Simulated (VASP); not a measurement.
Elastic constants (GPa) of a crystal from PBEsol GGA, VASP's PBE PAW potentials (set 64) (VASP):

|  | xx | yy | zz | yz | xz | xy |
|---|---|---|---|---|---|---|
| xx | 107.4 | 14.8 | 14.8 | 0.0 | 0.0 | 0.0 |
| yy | 14.8 | 107.4 | 14.8 | 0.0 | 0.0 | 0.0 |
| zz | 14.8 | 14.8 | 107.4 | 0.0 | 0.0 | 0.0 |
| yz | 0.0 | 0.0 | 0.0 | 21.4 | 0.0 | 0.0 |
| xz | 0.0 | 0.0 | 0.0 | 0.0 | 21.4 | 0.0 |
| xy | 0.0 | 0.0 | 0.0 | 0.0 | 0.0 | 21.4 |

Q: Work out the Voigt, Reuss and Hill moduli, Young's modulus and Poisson's ratio.

A: All eigenvalues are positive (smallest 21.4 GPa), so the crystal is stable. K_V = (C11+C22+C33+2(C12+C13+C23))/9 = (322.2 + 2×44.4)/9 = 45.7 GPa; G_V = (322.2 − 44.4 + 3×64.2)/15 = 31.4 GPa. From the compliances, K_R = 45.7 GPa and G_R = 27.3 GPa. Hill: K = 45.7 GPa, G = 29.3 GPa, E = 9KG/(3K+G) = 72.4 GPa, ν = (3K−2G)/(2(3K+G)) = 0.236. K/G = 1.56, below Pugh's 1.75; universal anisotropy A^U = 0.75.

Q: With a density of 4.63 g/cm³, what are the mean sound speeds?

A: v_l = √((K+4G/3)/ρ) = 4.28 km/s and v_t = √(G/ρ) = 2.51 km/s. The crystal is SrSe (rock salt), cubic.

The compound is SrSe in the rock salt structure. It was relaxed first.
